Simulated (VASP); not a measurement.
Calculation: revPBE GGA, VASP's PBE PAW potentials (set 64) (plane waves; VASP).

The input files of a VASP run:

### INCAR
```
SYSTEM = Ba
PREC = Accurate; ENCUT = 300; LREAL = .FALSE.
LASPH = .TRUE.
EDIFF = 1E-6; NELM = 100; ALGO = Normal
LMAXMIX = 4
ISMEAR = 0; SIGMA = 0.05
GGA = RE
ISIF = 2
LWAVE = .FALSE.; LCHARG = .FALSE.
```

**POSCAR**
```
Ba
1
    5.0200000000     0.0000000000     0.0000000000
    0.0000000000     5.0200000000     0.0000000000
    0.0000000000     0.0000000000    10.4564420000
Ba
4
Direct
  0.0003600000   0.9819940000   0.3790900000
  0.4883260000   0.5274870000   0.1434520000
  0.9871220000   0.0030920000   0.8565480000
  0.5241930000   0.4874270000   0.6232820000
```

### KPOINTS
```
kpoints
0
G
9 9 1
```

POTCAR, in this order: Ba_sv (PBE.64 set). Program: vasp_std.

The run wrote:

File OUTCAR:
```
 ion  position               nearest neighbor table
   1  0.000  0.982  0.379-   2 4.16   2 4.23   4 4.29   4 4.32   2 4.42   4 4.43   4 4.46   2 4.49
  LATTYP: Found a simple tetragonal cell.
 ALAT       =     5.0200000000
 C/A-ratio  =     2.0829565737
 Subroutine PRICEL returns:
 Original cell was already a primitive cell.
 Subroutine GETGRP returns: Found  1 space group operations
The static configuration has the point symmetry C_1 .
The dynamic configuration has the point symmetry C_1 .
 Subroutine INISYM returns: Found  1 space group operations
 Subroutine IBZKPT returns following result:
 Found     41 irreducible k-points:

 Following reciprocal coordinates:
            Coordinates               Weight
  0.000000  0.000000  0.000000      1.000000
  0.111111  0.000000  0.000000      2.000000
  0.000000  0.111111  0.000000      2.000000
  0.222222  0.000000  0.000000      2.000000
  0.000000  0.222222  0.000000      2.000000
  0.333333  0.000000  0.000000      2.000000
  0.000000  0.333333  0.000000      2.000000
  0.444444  0.000000  0.000000      2.000000
  0.000000  0.444444  0.000000      2.000000
  0.111111  0.111111  0.000000      2.000000
 -0.111111  0.111111  0.000000      2.000000
  0.222222  0.111111  0.000000      2.000000
 -0.111111  0.222222  0.000000      2.000000
 -0.222222  0.111111  0.000000      2.000000
  0.111111  0.222222  0.000000      2.000000
  0.333333  0.111111  0.000000      2.000000
 -0.111111  0.333333  0.000000      2.000000
 -0.333333  0.111111  0.000000      2.000000
  0.111111  0.333333  0.000000      2.000000
  0.444444  0.111111  0.000000      2.000000
 -0.111111  0.444444  0.000000      2.000000
 -0.444444  0.111111  0.000000      2.000000
  0.111111  0.444444  0.000000      2.000000
  0.222222  0.222222  0.000000      2.000000
 -0.222222  0.222222  0.000000      2.000000
  0.333333  0.222222  0.000000      2.000000
 -0.222222  0.333333  0.000000      2.000000
 -0.333333  0.222222  0.000000      2.000000
  0.222222  0.333333  0.000000      2.000000
  0.444444  0.222222  0.000000      2.000000
 -0.222222  0.444444  0.000000      2.000000
 -0.444444  0.222222  0.000000      2.000000
  0.222222  0.444444  0.000000      2.000000
  0.333333  0.333333  0.000000      2.000000
 -0.333333  0.333333  0.000000      2.000000
  0.444444  0.333333  0.000000      2.000000
 -0.333333  0.444444  0.000000      2.000000
 -0.444444  0.333333  0.000000      2.000000
  0.333333  0.444444  0.000000      2.000000
  0.444444  0.444444  0.000000      2.000000
   k-points           NKPTS =     41   k-points in BZ     NKDIM =     41   number of bands    NBANDS=     24
   number of dos      NEDOS =    301   number of ions     NIONS =      4
   total plane-waves  NPLWV =  47040
   dimension x,y,z NGX =    28 NGY =   28 NGZ =   60
   dimension x,y,z NGXF=    56 NGYF=   56 NGZF=  120
   ions per type =               4
   PREC   = accura    normal or accurate (medium, high low for compatibility)
   ISTART =      0    job   : 0-new  1-cont  2-samecut
   ICHARG =      2    charge: 1-file 2-atom 10-const
   ISPIN  =      1    spin polarized calculation?
   LNONCOLLINEAR =      F non collinear calculations
   LSORBIT =      F    spin-orbit coupling
   INIWAV =      1    electr: 0-lowe 1-rand  2-diag
   ENCUT  =  300.0 eV  22.05 Ry    4.70 a.u.   7.09  7.09 14.77*2*pi/ulx,y,z
   NELM   =    100;   NELMIN=  2; NELMDL= -5     # of ELM steps
   EDIFF  = 0.1E-05   stopping-criterion for ELM
   LREAL  =      F    real-space projection
   NLSPLINE    = F    spline interpolate recip. space projectors
   LMAXMIX     =    4 max onsite mixed and CHGCAR
...
```

File OSZICAR:
```
       N       E                     dE             d eps       ncg     rms          rms(c)
DAV:   1     0.276445902932E+03    0.27645E+03   -0.12668E+04  1976   0.886E+02
DAV:   2     0.130379103434E+02   -0.26341E+03   -0.26199E+03  2960   0.230E+02
DAV:   3    -0.644101236543E+01   -0.19479E+02   -0.19181E+02  2784   0.646E+01
DAV:   4    -0.710191284997E+01   -0.66090E+00   -0.65996E+00  3088   0.981E+00
DAV:   5    -0.711010370679E+01   -0.81909E-02   -0.81844E-02  2672   0.114E+00    0.337E+00
DAV:   6    -0.705882102579E+01    0.51283E-01   -0.63400E-01  2632   0.231E+00    0.197E+00
DAV:   7    -0.706655547092E+01   -0.77344E-02   -0.42921E-02  2520   0.105E+00    0.935E-01
DAV:   8    -0.707087710168E+01   -0.43216E-02   -0.12386E-02  2624   0.800E-01    0.774E-02
DAV:   9    -0.707113546497E+01   -0.25836E-03   -0.15900E-03  2944   0.140E-01    0.464E-02
DAV:  10    -0.707137412989E+01   -0.23866E-03   -0.26817E-04  2616   0.804E-02    0.170E-02
DAV:  11    -0.707141105721E+01   -0.36927E-04   -0.65974E-05  2616   0.350E-02    0.671E-03
DAV:  12    -0.707141246469E+01   -0.14075E-05   -0.10757E-05  2624   0.172E-02    0.171E-03
DAV:  13    -0.707141256192E+01   -0.97232E-07   -0.70111E-07  1960   0.381E-03
   1 F= -.70714126E+01 E0= -.70690514E+01  d E =-.472226E-02
```

File OUTCAR:
```
------------------------ aborting loop because EDIFF is reached ----------------------------------------
  FORCE on cell =-STRESS in cart. coord.  units (eV):
  Direction    XX          YY          ZZ          XY          YZ          ZX
  --------------------------------------------------------------------------------------
  Total        0.4492149      0.4277640     -1.2859054     -0.0287196      0.0555552      0.0176200
  in kB        2.7313249      2.6008985     -7.8185865     -0.1746216      0.3377880      0.1071336
  external PRESSURE =      -0.8287877 kB  Pullay stress =       0.0000000 kB
  volume of cell :      263.51
      direct lattice vectors                 reciprocal lattice vectors
     5.020000000  0.000000000  0.000000000     0.199203187  0.000000000  0.000000000
     0.000000000  5.020000000  0.000000000     0.000000000  0.199203187  0.000000000
     0.000000000  0.000000000 10.456442000     0.000000000  0.000000000  0.095634825
 POSITION                                       TOTAL-FORCE (eV/Angst)
 -----------------------------------------------------------------------------------
      0.00181      4.92961      3.96393         0.031565      0.211599      0.154083
      2.45140      2.64798      1.50000         0.064630     -0.259760     -0.361104
      4.95535      0.01552      8.95644         0.160565     -0.017122      0.369295
      2.63145      2.44688      6.51731        -0.256759      0.065282     -0.162274
 -----------------------------------------------------------------------------------
    total drift:                               -0.000764     -0.000344     -0.000042
  FREE ENERGIE OF THE ION-ELECTRON SYSTEM (eV)
  ---------------------------------------------------
  free  energy   TOTEN  =        -7.0714125619 eV

  energy  without entropy=       -7.0666902995  energy(sigma->0) =       -7.06905143
```
(Selected blocks of OUTCAR.)

The gap between the slab and its periodic image is only 3 Å, little more than the spacing of its layers. The images therefore interact, and the energy, forces and stress aren't those of an isolated slab. The single k-point along z doesn't sample the dispersion across the gap.

The cell is a four-layer slab built from bcc Ba, with its atoms displaced at random and not relaxed.
